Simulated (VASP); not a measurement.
# RbCrCl3 (Pm-3m) in VASP: reference runs

How does RbCrCl3 come out in PBE? The cell is run as given.

Program: VASP 6.6.1. These are calculated values, not measurements. Logs are shortened: lines on timing, memory, paths and dates and some standing lists are left out, and cuts for length are marked.

## (1) Starting point

The structure is cubic, space group Pm-3m (No. 221). Conventional cell: a = 5.238 Å, b = 5.238 Å, c = 5.238 Å, α = 90.00°, β = 90.00°, γ = 90.00°. Rb (site symmetry m-3m) has 6 Cl at 2.62 Å as nearest neighbours. Cr (site symmetry m-3m) is surrounded by 12 Cl at 3.70 Å. Cl (site symmetry 4/mmm) has 2 Rb at 2.62 Å as nearest neighbours.

The cell was built by a generator and needn't be a form met in nature.

## (2) Single point, PBE, collinear spin, ferromagnetic start

INCAR

```
SYSTEM = RbCrCl3
PREC = Accurate
ENCUT = 520
EDIFF = 1E-7
ISMEAR = -1
SIGMA = 0.05
LREAL = .False.
LASPH = .True.
NELM = 150
ALGO = Normal
ISIF = 2
LWAVE = .False.
LCHARG = .False.
ISPIN = 2
MAGMOM = 0 3 0 0 0
LORBIT = 11
LMAXMIX = 4
GGA = PE
NBANDS = 33
```

KPOINTS

```
regular mesh
0
Gamma
  5 5 5
  0 0 0
```

POSCAR

```
RbCrCl3
1.0
    5.2375579300      0.0000000000      0.0000000000
    0.0000000000      5.2375579300      0.0000000000
    0.0000000000      0.0000000000      5.2375579300
Rb Cr Cl
1 1 3
Direct
    0.0000000000      0.0000000000      0.0000000000
    0.5000000000      0.5000000000      0.5000000000
    0.5000000000      0.0000000000      0.0000000000
    0.0000000000      0.5000000000      0.0000000000
    0.0000000000      0.0000000000      0.5000000000
```

Potentials or basis: VASP PAW PBE potentials, release 64 (Rb_sv, Cr_pv, Cl).

The run is started by

```sh
$ cat potpaw_PBE.64/Rb_sv/POTCAR potpaw_PBE.64/Cr_pv/POTCAR potpaw_PBE.64/Cl/POTCAR > POTCAR
$ mpirun -np 1 vasp_std > vasp.out
```

OUTCAR:

```text
SYSTEM = RbCrCl3
   PREC = Accurate
   ENCUT = 520
   EDIFF = 1E-7
   ISMEAR = -1
   LREAL = .False.
   LASPH = .True.
   NELM = 150
   ISIF = 2
   ISPIN = 2
   LORBIT = 11
   GGA = PE

 ion  position               nearest neighbor table
   1  0.000  0.000  0.000-   3 2.62   4 2.62   5 2.62   5 2.62   4 2.62   3 2.62
   2  0.500  0.500  0.500-
   3  0.500  0.000  0.000-   1 2.62   1 2.62
   4  0.000  0.500  0.000-   1 2.62   1 2.62
   5  0.000  0.000  0.500-   1 2.62   1 2.62

  LATTYP: Found a simple cubic cell.
 ALAT       =     5.2375579300

  Lattice vectors:

 A1 = (   5.2375579300,   0.0000000000,   0.0000000000)
 A2 = (   0.0000000000,   5.2375579300,   0.0000000000)
 A3 = (   0.0000000000,   0.0000000000,   5.2375579300)

Analysis of symmetry for initial positions (statically):
=====================================================================
 Subroutine PRICEL returns:
 Original cell was already a primitive cell.

 Routine SETGRP: Setting up the symmetry group for a
 simple cubic supercell.

 Subroutine GETGRP returns: Found 48 space group operations
 (whereof 48 operations were pure point group operations)
 out of a pool of 48 trial point group operations.

The static configuration has the point symmetry O_h .

Analysis of symmetry for dynamics (positions and initial velocities):
=====================================================================
 Subroutine PRICEL returns:
 Original cell was already a primitive cell.

 Routine SETGRP: Setting up the symmetry group for a
 simple cubic supercell.

 Subroutine GETGRP returns: Found 48 space group operations
 (whereof 48 operations were pure point group operations)
 out of a pool of 48 trial point group operations.

The dynamic configuration has the point symmetry O_h .

Analysis of structural, dynamic, and magnetic symmetry:
=====================================================================
 Subroutine PRICEL returns:
 Original cell was already a primitive cell.

 Routine SETGRP: Setting up the symmetry group for a
 simple cubic supercell.

 Subroutine GETGRP returns: Found 48 space group operations
 (whereof 48 operations were pure point group operations)
 out of a pool of 48 trial point group operations.

The overall configuration has the point symmetry O_h .

 Subroutine INISYM returns: Found 48 space group operations
 (whereof 48 operations are pure point group operations),
 and found     1 'primitive' translations

----------------------------------------------------------------------------------------

                                     Primitive cell

  volume of cell :     143.6768

  direct lattice vectors                    reciprocal lattice vectors
     5.237557930  0.000000000  0.000000000     0.190928676  0.000000000  0.000000000
     0.000000000  5.237557930  0.000000000     0.000000000  0.190928676  0.000000000
     0.000000000  0.000000000  5.237557930     0.000000000  0.000000000  0.190928676

  length of vectors
     5.237557930  5.237557930  5.237557930     0.190928676  0.190928676  0.190928676

  position of ions in fractional coordinates (direct lattice)
     0.000000000  0.000000000  0.000000000
     0.500000000  0.500000000  0.500000000
     0.500000000  0.000000000  0.000000000
     0.000000000  0.500000000  0.000000000
     0.000000000  0.000000000  0.500000000

  ion indices of the primitive-cell ions
   primitive index   ion index
                 1           1
                 2           2
                 3           3
                 4           4
                 5           5

----------------------------------------------------------------------------------------

 KPOINTS: regular mesh

Automatic generation of k-mesh.
 Grid dimensions read from file:
 generate k-points for:    5    5    5

 Generating k-lattice:

  Cartesian coordinates                     Fractional coordinates (reciprocal lattice)
     0.038185735  0.000000000  0.000000000     0.200000000  0.000000000  0.000000000
     0.000000000  0.038185735  0.000000000     0.000000000  0.200000000  0.000000000
     0.000000000  0.000000000  0.038185735     0.000000000  0.000000000  0.200000000

  Length of vectors
     0.038185735  0.038185735  0.038185735

  Shift w.r.t. Gamma in fractional coordinates (k-lattice)
     0.000000000  0.000000000  0.000000000

 Subroutine IBZKPT returns following result:
 ===========================================

 Found     10 irreducible k-points:

 Following reciprocal coordinates:
            Coordinates               Weight
  0.000000  0.000000  0.000000      1.000000
  0.200000  0.000000  0.000000      6.000000
  0.400000  0.000000  0.000000      6.000000
  0.200000  0.200000  0.000000     12.000000
  0.400000  0.200000  0.000000     24.000000
  0.400000  0.400000  0.000000     12.000000
  0.200000  0.200000  0.200000      8.000000
  0.400000  0.200000  0.200000     24.000000
  0.400000  0.400000  0.200000     24.000000
  0.400000  0.400000  0.400000      8.000000
   k-points           NKPTS =     10   k-points in BZ     NKDIM =     10   number of bands    NBANDS=     33
   number of dos      NEDOS =    301   number of ions     NIONS =      5
   total plane-waves  NPLWV =  64000
   dimension x,y,z NGX =    40 NGY =   40 NGZ =   40
   dimension x,y,z NGXF=    80 NGYF=   80 NGZF=   80
   ions per type =               1   1   3
   NGX,Y,Z   is equivalent  to a cutoff of  12.70, 12.70, 12.70 a.u.
   NGXF,Y,Z  is equivalent  to a cutoff of  25.39, 25.39, 25.39 a.u.
 SYSTEM =  RbCrCl3
   PREC   = accura    normal or accurate (medium, high low for compatibility)
   ISTART =      0    job   : 0-new  1-cont  2-samecut
   ICHARG =      2    charge: 1-file 2-atom 10-const
   ISPIN  =      2    spin polarized calculation?
   LNONCOLLINEAR =      F non collinear calculations
   LSORBIT =      F    spin-orbit coupling
   LASPH  =      T    aspherical Exc in radial PAW
   ENCUT  =  520.0 eV  38.22 Ry    6.18 a.u.   9.74  9.74  9.74*2*pi/ulx,y,z
   NELM   =    150;   NELMIN=  2; NELMDL= -5     # of ELM steps
   EDIFF  = 0.1E-06   stopping-criterion for ELM
   LREAL  =      F    real-space projection
   EDIFFG = 0.1E-05   stopping-criterion for IOM
   NSW    =      0    number of steps for IOM
   IBRION =     -1    ionic relax: 0-MD 1-quasi-New 2-CG
   NFREE  =      0    steps in history (QN), initial steepest desc. (CG)
   ISIF   =      2    stress and relaxation
   ISYM   =      2    0-nonsym 1-usesym 2-fastsym
   POTIM  = 0.5000    time-step for ionic-motion
   TEBEG  =    0.0;   TEEND  =   0.0 temperature during run
   PSTRESS=    0.0 pullay stress
   NELECT =      42.0000    total number of electrons
   NUPDOWN=      -1.0000    fix difference up-down
   EMIN   =  10.00;   EMAX   =-10.00  energy-range for DOS
   EFERMI =   0.00;   METHOD = LEGACY
   ISMEAR =    -1;   SIGMA  =   0.05  broadening in eV -4-tet -1-fermi 0-gaus
   EFERMI_NEDOS =   21; number of points for ismear=-14 and -15
   IALGO  =     38    algorithm
   IMIX   =      4    mixing-type and parameters
     AMIX     =   0.40;   BMIX     =  1.00
     AMIX_MAG =   1.60;   BMIX_MAG =  1.00
  volume/ion in A,a.u.               =      28.74       193.92
  Fermi-wavevector in a.u.,A,eV,Ry     =   1.086498  2.053184 16.061389  1.180479
  Thomas-Fermi vector in A             =   2.222636
   LORBIT       =     11    0 simple, 1 ext, 2 COOP (PROOUT), +10 PAW based schemes
   GGA     = PE    functional components
   LHFCALC =     F    Hartree Fock is set to
   AEXX    =    0.0000 exact exchange contribution
   IVDW    =     0    specifies the selected vdW correction
   LEPSILON=     F    determine dielectric tensor
   LRPA    =     F    only Hartree local field effects (RPA)
 spin polarized calculation
  energy-cutoff  :      520.00
  volume of cell :      143.68
 maximum number of plane-waves:      3887
 NGX is ok and might be reduce to    40
   NGX = 19   NGY = 19   NGZ = 19

 number of electron      42.0000001 magnetization       4.1416506

 Free energy of the ion-electron system (eV)
  ---------------------------------------------------
  ext. energy  EPLUGINS =         0.00000000
  ---------------------------------------------------
  free energy    TOTEN  =       -14.96801176 eV

  energy without entropy =      -14.90122715  energy(sigma->0) =      -14.93461945

 E-fermi :   0.4884     XC(G=0):  -8.0997

 val. band max:        0.4304941287   @ k =   0.4000   0.4000   0.0000
 cond. band min:       0.6539748485   @ k =   0.4000   0.4000   0.0000
 fundamental gap:      0.2234807198
 Fermi energy:         0.4884380611

 spin component 1

 k-point     1 :       0.0000    0.0000    0.0000
  band No.  band energies     occupation
      1     -42.6770      1.00000
      2     -42.6770      1.00000
      3     -42.6770      1.00000
      4     -23.3264      1.00000
      5     -13.0339      1.00000
      6     -12.8948      1.00000
[... 349 lines left out ...]
     32       9.2794      0.00000
     33      10.7158      0.00000
 Fermi energy:         0.4884380611

 spin component 2

 k-point     1 :       0.0000    0.0000    0.0000
  band No.  band energies     occupation
      1     -38.3884      1.00000
      2     -38.3884      1.00000
      3     -38.3884      1.00000
      4     -23.4237      1.00000
      5     -13.1926      1.00000
      6     -13.0621      1.00000
[... 349 lines left out ...]
     32      10.6799      0.00000
     33      10.6799      0.00000

------------------------ aborting loop because EDIFF is reached ----------------------------------------

  FORCE on cell =-STRESS in cart. coord.  units (eV):
  Direction    XX          YY          ZZ          XY          YZ          ZX
  --------------------------------------------------------------------------------------
  -------------------------------------------------------------------------------------
  Total        7.9501693      7.9501693      7.9501693     -0.0000000     -0.0000000      0.0000000
  in kB       88.6544303     88.6544303     88.6544303     -0.0000000     -0.0000000      0.0000000
  external PRESSURE =      88.6544303 kB  Pullay stress =       0.0000000 kB

 VOLUME and BASIS-vectors are now :
 -----------------------------------------------------------------------------
  energy-cutoff  :      520.00
  volume of cell :      143.68
      direct lattice vectors                 reciprocal lattice vectors
     5.237557930  0.000000000  0.000000000     0.190928676  0.000000000  0.000000000
     0.000000000  5.237557930  0.000000000     0.000000000  0.190928676  0.000000000
     0.000000000  0.000000000  5.237557930     0.000000000  0.000000000  0.190928676

 POSITION                                       TOTAL-FORCE (eV/Angst)
 -----------------------------------------------------------------------------------
      0.00000      0.00000      0.00000         0.000000      0.000000      0.000000
      2.61878      2.61878      2.61878         0.000000      0.000000      0.000000
      2.61878      0.00000      0.00000         0.000000      0.000000      0.000000
      0.00000      2.61878      0.00000         0.000000      0.000000      0.000000
      0.00000      0.00000      2.61878         0.000000      0.000000      0.000000
 -----------------------------------------------------------------------------------
    total drift:                               -0.000000      0.000000     -0.000000

  FREE ENERGIE OF THE ION-ELECTRON SYSTEM (eV)
  ---------------------------------------------------
  free  energy   TOTEN  =       -14.9680117567 eV

  energy  without entropy=      -14.9012271515  energy(sigma->0) =      -14.93461945

 total charge

# of ion       s       p       d       tot
------------------------------------------
    1        1.980   5.327   0.145   7.452
    2        0.047   5.996   4.252  10.295
    3        1.611   3.524   0.000   5.135
    4        1.611   3.524   0.000   5.135
    5        1.611   3.524   0.000   5.135
--------------------------------------------------
tot          6.862  21.894   4.396  33.152

 magnetization (x)

# of ion       s       p       d       tot
------------------------------------------
    1        0.000  -0.092   0.002  -0.090
    2        0.022   0.007   4.222   4.251
    3       -0.002  -0.127   0.000  -0.129
    4       -0.002  -0.127   0.000  -0.129
    5       -0.002  -0.127   0.000  -0.129
--------------------------------------------------
tot          0.017  -0.467   4.224   3.774
```

It took 4.8 min on 1 thread of Intel Xeon Platinum 8375C at 2.90GHz (Ice Lake), shared host; peak memory 0.32 GiB.

What came out:

| Item | Value |
| --- | --- |
| Free energy | -14.9680 eV |
| Pressure | 8.9 GPa |
| Band gap on the k mesh | none (metal or under the smearing width) |
| Net moment | 4.14 μB per cell |
| Site moments | Rb -0.09; Cr +4.25; Cl -0.13 μB |
| Valence electrons inside the program's atomic spheres | Rb 7.45; Cr 10.29; Cl 5.13 |

Levels at points of the mesh, in eV from the Fermi level:
Spin up:
```csv
k point,band 19,band 20,band 21,band 22,band 23,band 24,band 25,band 26,band 27,band 28
"(0.00, 0.00, 0.00)",-0.25,-0.25,-0.25,0.18,0.18,0.18,0.42,6.73,6.73,6.73
```
Spin down:
```tsv
k point	band 16	band 17	band 18	band 19	band 20	band 21	band 22	band 23
(0.00, 0.00, 0.00)	-1.50	-0.09	-0.09	-0.09	1.84	3.37	3.37	3.44
```

Caveat: a cell with one magnetic atom can't hold antiferromagnetic order, which such compounds often take; semilocal functionals often make such compounds metallic where correlation or magnetic order opens a gap, which also shifts bond lengths. With open d or f shells a metallic result of PBE can be an artefact of self-interaction; +U or a hybrid may open a gap.
